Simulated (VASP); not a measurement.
Calculation: SCAN meta-GGA, VASP's PBE PAW potentials (set 64) (plane waves; VASP).

A VASP calculation is set up with these files.

**INCAR**
```
SYSTEM = Sb
PREC = Accurate; ENCUT = 400; LREAL = F
LASPH = T
EDIFF = 1E-7; NELM = 100; ALGO = Normal
LMAXMIX = 4; LMIXTAU = T
ISMEAR = -5
METAGGA = SCAN
ISIF = 2
LWAVE = F; LCHARG = F; LORBIT = 11
NEDOS = 601
```

File KPOINTS:
```
Automatic mesh
0
Gamma
13 13 13
0 0 0
```

**POSCAR**
```
Sb
1.0
  3.0832027168   0.0000000000   0.0000000000
  0.0000000000   3.0832027168   0.0000000000
  0.0000000000   0.0000000000   3.0832027168
Sb
1
Cart
  0.0000000000   0.0000000000   0.0000000000
```

KPOINTS_OPT:
```
k-points along high-symmetry lines
10
Line-mode
Reciprocal
  0.000000   0.000000   0.000000 ! GAMMA
  0.000000   0.500000   0.000000 ! X

  0.000000   0.500000   0.000000 ! X
  0.500000   0.500000   0.000000 ! M

  0.500000   0.500000   0.000000 ! M
  0.000000   0.000000   0.000000 ! GAMMA

  0.000000   0.000000   0.000000 ! GAMMA
  0.500000   0.500000   0.500000 ! R

  0.500000   0.500000   0.500000 ! R
  0.000000   0.500000   0.000000 ! X

  0.500000   0.500000   0.500000 ! R
  0.500000   0.500000   0.000000 ! M
```

POTCAR, in this order: Sb (PBE.64 set). Program: vasp_std.

The resulting files:

**OSZICAR**
```
       N       E                     dE             d eps       ncg     rms          rms(c)
DAV:   1    -0.269163299008E+02   -0.26916E+02   -0.14917E+03  1020   0.444E+02
DAV:   2    -0.374932335492E+02   -0.10577E+02   -0.10263E+02  1446   0.699E+01
DAV:   3    -0.376670923176E+02   -0.17386E+00   -0.17358E+00  1176   0.990E+00
DAV:   4    -0.376679003602E+02   -0.80804E-03   -0.80350E-03  1494   0.867E-01
DAV:   5    -0.376679023682E+02   -0.20080E-05   -0.20104E-05  1242   0.278E-02    0.104E+00
DAV:   6    -0.373238377473E+02    0.34406E+00   -0.30160E-01  1164   0.411E+00    0.931E-01
DAV:   7    -0.372567540149E+02    0.67084E-01   -0.41384E-01  1032   0.675E+00    0.369E-01
DAV:   8    -0.369160485291E+02    0.34071E+00   -0.17085E-01  1008   0.629E+00    0.130E-01
DAV:   9    -0.372486431742E+02   -0.33259E+00   -0.14736E-01  1008   0.538E+00    0.180E-01
DAV:  10    -0.372564318435E+02   -0.77887E-02   -0.86993E-03  1170   0.116E+00    0.769E-02
DAV:  11    -0.372517675605E+02    0.46643E-02   -0.51103E-03  1008   0.800E-01    0.109E-01
DAV:  12    -0.372518276067E+02   -0.60046E-04   -0.12195E-02  1014   0.148E+00    0.941E-02
DAV:  13    -0.372522569155E+02   -0.42931E-03   -0.23774E-03  1014   0.680E-01    0.791E-02
DAV:  14    -0.372533679072E+02   -0.11110E-02   -0.83858E-03  1014   0.112E+00    0.985E-02
DAV:  15    -0.372534812166E+02   -0.11331E-03   -0.84886E-04  1176   0.397E-01    0.451E-02
DAV:  16    -0.372528195014E+02    0.66172E-03   -0.96362E-04  1020   0.420E-01    0.207E-02
DAV:  17    -0.372526886558E+02    0.13085E-03   -0.26817E-04  1092   0.171E-01    0.212E-02
DAV:  18    -0.372526665611E+02    0.22095E-04   -0.26676E-05  1128   0.639E-02    0.154E-02
DAV:  19    -0.372526732785E+02   -0.67174E-05   -0.15111E-05  1074   0.453E-02    0.148E-02
DAV:  20    -0.372526685851E+02    0.46934E-05   -0.68339E-06  1068   0.301E-02    0.101E-02
DAV:  21    -0.372526607930E+02    0.77921E-05   -0.26828E-06  1128   0.174E-02    0.346E-03
DAV:  22    -0.372526621713E+02   -0.13783E-05   -0.38607E-07  1314   0.672E-03    0.194E-03
DAV:  23    -0.372526608705E+02    0.13008E-05   -0.96189E-08  1116   0.352E-03    0.912E-04
DAV:  24    -0.372526631371E+02   -0.22666E-05   -0.21536E-07  1038   0.548E-03    0.296E-04
DAV:  25    -0.372526632472E+02   -0.11004E-06   -0.28775E-08   558   0.193E-03    0.380E-04
DAV:  26    -0.372526629488E+02    0.29839E-06   -0.55553E-09   540   0.851E-04    0.129E-04
DAV:  27    -0.372526628550E+02    0.93722E-07   -0.12906E-09   528   0.471E-04
   1 F= -.37252663E+02 E0= -.37252663E+02  d E =0.000000E+00
       N       E                     dE             ncg
```

File OUTCAR:
```
------------------------ aborting loop because EDIFF is reached ----------------------------------------
  FORCE on cell =-STRESS in cart. coord.  units (eV):
  Direction    XX          YY          ZZ          XY          YZ          ZX
  --------------------------------------------------------------------------------------
  Total       -0.1031165     -0.1031165     -0.1031165     -0.0000000      0.0000000      0.0000000
  in kB       -5.6368000     -5.6368000     -5.6368000     -0.0000000      0.0000000      0.0000000
  external PRESSURE =      -5.6368000 kB  Pullay stress =       0.0000000 kB
  volume of cell :       29.31
      direct lattice vectors                 reciprocal lattice vectors
     3.083202717  0.000000000  0.000000000     0.324338064  0.000000000  0.000000000
     0.000000000  3.083202717  0.000000000     0.000000000  0.324338064  0.000000000
     0.000000000  0.000000000  3.083202717     0.000000000  0.000000000  0.324338064
 POSITION                                       TOTAL-FORCE (eV/Angst)
 -----------------------------------------------------------------------------------
      0.00000      0.00000      0.00000         0.000000      0.000000      0.000000
 -----------------------------------------------------------------------------------
    total drift:                                0.000000     -0.000000     -0.000000
  FREE ENERGIE OF THE ION-ELECTRON SYSTEM (eV)
  ---------------------------------------------------
  free  energy   TOTEN  =       -37.2526628550 eV

  energy  without entropy=      -37.2526628550  energy(sigma->0) =      -37.25266286

 total charge

# of ion       s       p       d       tot
------------------------------------------
    1        1.209   1.123   0.036   2.368
```
(Selected blocks of OUTCAR.)

For a metal the tetrahedron method with Blöchl corrections gives inexact stress and forces.

The structure comes from a measured Sb entry (Pm-3m) of the Crystallography Open Database, whose conditions weren't checked. It was relaxed first, which changed the volume by -7 %. This simple cubic cell, held by symmetry, isn't antimony's stable form at ambient pressure, which is rhombohedral (A7).
